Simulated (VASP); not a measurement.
# Ni5C2 in VASP: settings compared, part 2 of 2

VASP 6.6.1. The steps go on from the part before.

### 3 Single point, SCAN+rVV10, collinear spin, ferromagnetic start

INCAR

```
ALGO = Normal
BPARAM = 15.7
CPARAM = 0.0093
EDIFF = 1E-6
ENCUT = 520
ISIF = 2
ISMEAR = -1
ISPIN = 2
IVDW_NL = 2
LASPH = T
LCHARG = F
LMAXMIX = 4
LMIXTAU = T
LORBIT = 11
LREAL = F
LUSE_VDW = T
LWAVE = F
MAGMOM = 1 1 1 1 1 0 0
METAGGA = SCAN
NBANDS = 42
NELM = 100
PREC = Accurate
SIGMA = 0.05
```

KPOINTS

```
k-points
0
Gamma
  12 12 1
```

POSCAR

```
Ni5C2
1.0
    2.4920000000      0.0000000000      0.0000000000
   -1.2460000000      2.1581353062      0.0000000000
    0.0000000000      0.0000000000     23.1860000000
Ni C
5 2
Direct
    0.0000000000      0.0000000000      0.2803415854
    0.3333333333      0.6666666667      0.3680669369
    0.6666666667      0.3333333333      0.4557922884
    0.0000000000      0.0000000000      0.5435176400
    0.3333333333      0.6666666667      0.6312429915
    0.3333333333      0.6666666667      0.7196584146
    0.6666666667      0.3333333333      0.7196584146
```

Potentials or basis: VASP PAW PBE potentials, release 64 (Ni, C).

On the command line:

```bash
> cat potpaw_PBE.64/Ni/POTCAR potpaw_PBE.64/C/POTCAR > POTCAR
> mpirun -np 1 vasp_std > vasp.out
```

OUTCAR:

```text
BPARAM = 15.7
   EDIFF = 1E-6
   ENCUT = 520
   ISIF = 2
   ISMEAR = -1
   ISPIN = 2
   IVDW_NL = 2
   LASPH = T
   LORBIT = 11
   LREAL = F
   METAGGA = SCAN
   NELM = 100
   PREC = Accurate

 ion  position               nearest neighbor table
   1  0.000  0.000  0.280-   2 2.49   2 2.49   2 2.49
   2  0.333  0.667  0.368-   3 2.49   1 2.49   3 2.49   1 2.49   1 2.49   3 2.49
   3  0.667  0.333  0.456-   2 2.49   2 2.49   2 2.49   4 2.49   4 2.49   4 2.49
   4  0.000  0.000  0.544-   5 2.49   5 2.49   5 2.49   3 2.49   3 2.49   3 2.49
   5  0.333  0.667  0.631-   6 2.05   4 2.49   4 2.49   4 2.49   7 2.50   7 2.50   7 2.50
   6  0.333  0.667  0.720-   7 1.44   7 1.44   7 1.44   5 2.05
   7  0.667  0.333  0.720-   6 1.44   6 1.44   6 1.44   5 2.50   5 2.50   5 2.50

  LATTYP: Found a hexagonal cell.
 ALAT       =     2.4920000000
 C/A-ratio  =     9.3041733547

  Lattice vectors:

 A1 = (   2.4920000000,   0.0000000000,   0.0000000000)
 A2 = (  -1.2460000000,   2.1581353062,   0.0000000000)
 A3 = (   0.0000000000,   0.0000000000,  23.1860000000)

Analysis of symmetry for initial positions (statically):
=====================================================================
 Subroutine PRICEL returns:
 Original cell was already a primitive cell.

 Routine SETGRP: Setting up the symmetry group for a
 hexagonal supercell.

 Subroutine GETGRP returns: Found  6 space group operations
 (whereof  6 operations were pure point group operations)
 out of a pool of 24 trial point group operations.

The static configuration has the point symmetry C_3v.

Analysis of symmetry for dynamics (positions and initial velocities):
=====================================================================
 Subroutine PRICEL returns:
 Original cell was already a primitive cell.

 Routine SETGRP: Setting up the symmetry group for a
 hexagonal supercell.
[... 184 lines left out ...]
  band No.  band energies     occupation
      1     -18.7074      1.00000
      2      -7.2167      1.00000
      3      -5.9688      1.00000
      4      -4.9584      1.00000
      5      -3.4440      1.00000
      6      -2.4835      1.00000
[... 825 lines left out ...]
     40      11.4800      0.00000
     41      12.4849      0.00000
 Fermi energy:         3.2131150565

 spin component 2

 k-point     1 :       0.0000    0.0000    0.0000
  band No.  band energies     occupation
      1     -18.6772      1.00000
      2      -7.2778      1.00000
      3      -6.2169      1.00000
      4      -5.1480      1.00000
      5      -3.5964      1.00000
      6      -2.3292      1.00000
[... 825 lines left out ...]
     40      11.8060      0.00000
     41      12.9523      0.00000
 [bands above 41 left out]

------------------------ aborting loop because EDIFF is reached ----------------------------------------

  FORCE on cell =-STRESS in cart. coord.  units (eV):
  Direction    XX          YY          ZZ          XY          YZ          ZX
  --------------------------------------------------------------------------------------
  -------------------------------------------------------------------------------------
  Total       -3.7169364     -3.7169364     -1.9922578      0.0000000     -0.0000000      0.0000000
  in kB      -47.7576741    -47.7576741    -25.5978555      0.0000000     -0.0000000      0.0000000
  external PRESSURE =     -40.3710679 kB  Pullay stress =       0.0000000 kB

 VOLUME and BASIS-vectors are now :
 -----------------------------------------------------------------------------
  energy-cutoff  :      520.00
  volume of cell :      124.70
      direct lattice vectors                 reciprocal lattice vectors
     2.492000000  0.000000000  0.000000000     0.401284109  0.231681488  0.000000000
    -1.246000000  2.158135306  0.000000000     0.000000000  0.463362977  0.000000000
     0.000000000  0.000000000 23.186000000     0.000000000  0.000000000  0.043129475

 POSITION                                       TOTAL-FORCE (eV/Angst)
 -----------------------------------------------------------------------------------
      0.00000      0.00000      6.50000        -0.000000     -0.000000      0.395577
     -0.00000      1.43876      8.53400        -0.000000      0.000000     -0.219210
      1.24600      0.71938     10.56800         0.000000      0.000000      0.002156
      0.00000      0.00000     12.60200        -0.000000     -0.000000      0.126228
     -0.00000      1.43876     14.63600         0.000000     -0.000000     -0.590572
     -0.00000      1.43876     16.68600        -0.000000     -0.000000      0.323649
      1.24600      0.71938     16.68600        -0.000000     -0.000000     -0.037829
 -----------------------------------------------------------------------------------
    total drift:                                0.000069     -0.000040     -0.071210

  FREE ENERGIE OF THE ION-ELECTRON SYSTEM (eV)
  ---------------------------------------------------
  free  energy   TOTEN  =       -98.4586828848 eV

  energy  without entropy=      -98.4365779957  energy(sigma->0) =      -98.44763044

 total charge

# of ion       s       p       d       tot
------------------------------------------
    1        0.508   0.407   8.286   9.201
    2        0.515   0.530   8.242   9.286
    3        0.512   0.519   8.327   9.358
    4        0.515   0.542   8.230   9.287
    5        0.486   0.524   8.398   9.408
    6        0.859   1.792   0.000   2.651
    7        0.866   1.740   0.000   2.605
--------------------------------------------------
tot          4.261   6.053  41.482  51.796

 magnetization (x)

# of ion       s       p       d       tot
------------------------------------------
    1       -0.008  -0.040   0.846   0.798
    2       -0.006  -0.048   0.992   0.939
    3       -0.015  -0.053   0.686   0.618
    4       -0.005  -0.037   0.982   0.940
    5       -0.016  -0.052   0.665   0.597
    6       -0.007  -0.064   0.000  -0.072
    7        0.009   0.075   0.000   0.084
--------------------------------------------------
tot         -0.048  -0.219   4.172   3.904
```

Run time: 49 min. Hardware: 1 thread of Intel Xeon Platinum 8488C (Sapphire Rapids), shared host; peak memory 0.7 GiB.

What came out:

* Free energy: -98.4587 eV
* Largest force: 0.591 eV/Å
* Band gap on the k mesh: none (metal or under the smearing width)
* Net moment: 3.79 μB per cell
* Site moments: Ni +0.80, +0.94, +0.62, +0.60; C -0.07, +0.08 μB
* Valence electrons inside the program's atomic spheres: Ni 9.20, 9.29, 9.36, 9.41; C 2.65, 2.60

Forces on the atoms (eV/Å):
```
Ni   0.000  0.000  0.396
Ni   0.000  0.000 -0.219
Ni   0.000  0.000  0.002
Ni   0.000  0.000  0.126
Ni   0.000  0.000 -0.591
C    0.000  0.000  0.324
C    0.000  0.000 -0.038
```

Caveat: the PAW data sets were made with another functional, which shifts forces and pressure a little.
